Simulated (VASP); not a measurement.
Calculation: RPBE GGA, VASP's PBE PAW potentials (set 64) (plane waves; VASP 6.6.1).

Input for VASP

**POSCAR**
```
Cu3Au
1
    3.7847695984     0.0000000000     0.0000000000
    0.0000000000     3.7847695984     0.0000000000
    0.0000000000     0.0000000000     3.7847695984
Cu Au
3 1
Direct
  0.0000000000   0.5000000000   0.5000000000
  0.5000000000   0.0000000000   0.5000000000
  0.5000000000   0.5000000000   0.0000000000
  0.0000000000   0.0000000000   0.0000000000
```

### INCAR
```
SYSTEM = Cu3Au
PREC = Accurate; ENCUT = 520; LREAL = .False.
LASPH = .True.
EDIFF = 1E-7; NELM = 100; ALGO = Normal
LMAXMIX = 6
ISMEAR = 1; SIGMA = 0.1
GGA = RP
ISIF = 2
LWAVE = .False.; LCHARG = .False.
```

File KPOINTS:
```
Automatic
0
G
 8 8 8
0 0 0
```

POTCAR, in this order: Cu Au (PBE.64 set). Program: vasp_std.

**Question.** What will the output report for the number of irreducible k-points (NKPTS), largest plane-wave count, number of space-group operations, FFT grid (NGX, NGY, NGZ)?

**Answer.** 
```json
{
  "number of irreducible k-points (NKPTS)": "35",
  "largest_plane_wave_count": "1492",
  "number_of_space_group_operations": "48",
  "FFT grid (NGX, NGY, NGZ)": "28 × 28 × 28"
}
```

The compound is Cu3Au in the L1_2 structure. This cell is one point of a volume scan, at 0.97 of the reference volume.
